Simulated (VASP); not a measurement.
Method: PBE GGA, VASP's PBE PAW potentials (set 64) (plane waves; VASP).

Input for VASP

**POSCAR**
```
GaP
1
    0.0000000000     2.7250000000     2.7250000000
    2.7250000000     0.0000000000     2.7250000000
    2.7250000000     2.7250000000     0.0000000000
Ga P
1 1
Direct
  0.0000000000   0.0000000000   0.0000000000
  0.2500000000   0.2500000000   0.2500000000
```

INCAR:
```
! general
SYSTEM  = GaP
PREC    = Normal
ENCUT   = 500
LREAL   = .FALSE.
LASPH   = .TRUE.
NBANDS  = 160

! electronic loop
EDIFF   = 1E-8
NELM    = 1
ALGO    = Exact

! smearing
ISMEAR  = 0
SIGMA   = 0.01

! functional
GGA     = PE

! output
LWAVE   = .TRUE.
LCHARG  = .FALSE.

! other
LOPTICS = .TRUE.
```

**KPOINTS**
```
K-points
0
Gamma
  4 4 4
0 0 0
```

POTCAR, in this order: Ga_d_GW P_GW (PBE.64 set). Program: vasp_std. Read from the step before: WAVECAR.

The run wrote:

### OSZICAR
```
       N       E                     dE             d eps       ncg     rms          rms(c)
DIA:   1    -0.895830414993E+01   -0.89583E+01    0.00000E+00     0   0.000E+00
   1 F= -.89583041E+01 E0= -.89583041E+01  d E =-.323624-143
 imaginary and real dielectric function
```

OUTCAR:
```


 plasma frequency squared (from intraband transitions) (eV^2)
  --------------------------------------------------------------------------------------
       0.000       0.000       0.000
       0.000       0.000       0.000
      -0.000       0.000       0.000

 plasma frequency squared (from interband transitions, int dw w eps(2)(w)) (eV^2)
  --------------------------------------------------------------------------------------
     501.220       0.000      -0.000       0.000       0.000       0.000
      -0.000      -0.000     501.220       0.000      -0.000       0.000
       0.000      -0.000      -0.000      -0.000     501.220       0.000
```
(Selected blocks of OUTCAR.)

OUTCAR:
```
 val. band max:        4.4072225467   @ k =   0.0000   0.0000   0.0000

 cond. band min:       6.0349810119   @ k =   0.5000   0.5000   0.0000



 k-point     1 :       0.0000    0.0000    0.0000
  band No.  band energies     occupation
      1     -10.1848      2.00000
      2     -10.1848      2.00000
      3     -10.1848      2.00000
      4     -10.0866      2.00000
      5     -10.0866      2.00000
      6      -8.0944      2.00000
      7       4.4072      2.00000
      8       4.4072      2.00000
      9       4.4072      2.00000
     10       6.2247      0.00000
     11       8.2648      0.00000
     12       8.2648      0.00000
     13       8.2648      0.00000
     14      13.2139      0.00000
     15      14.1136      0.00000
     16      14.1136      0.00000
     17      16.8268      0.00000
     18      16.8268      0.00000
     19      16.8268      0.00000
     20      20.2476      0.00000
     21      28.6383      0.00000
     22      28.6383      0.00000
     23      28.6383      0.00000
     24      31.5559      0.00000
     25      31.5559      0.00000
     26      31.6524      0.00000
     27      31.6524      0.00000
     28      31.6524      0.00000
     29      33.9016      0.00000
     30      33.9016      0.00000
     31      33.9016      0.00000
     32      42.5741      0.00000
     33      43.3877      0.00000
     34      43.3877      0.00000
     35      44.2807      0.00000
     36      44.2807      0.00000
     37      44.2807      0.00000
     38      47.0668      0.00000
     39      47.0668      0.00000
     40      47.0668      0.00000
     41      48.1133      0.00000
     42      49.0829      0.00000
     43      49.0829      0.00000
     44      49.0829      0.00000
     45      49.5550      0.00000
     46      49.5550      0.00000
     47      49.5550      0.00000
     48      50.1828      0.00000
     49      50.1828      0.00000
     50      50.1828      0.00000
     51      51.1562      0.00000
     52      51.1562      0.00000
...
```

This step starts from the orbitals of the step before and diagonalises the Hamiltonian once, to get many empty bands.

The compound is GaP in the zinc blende structure. The cell was not relaxed at this level. The k-mesh is coarse (spacing up to 0.50 per Å, 2π included), so the numbers may not be converged in it.
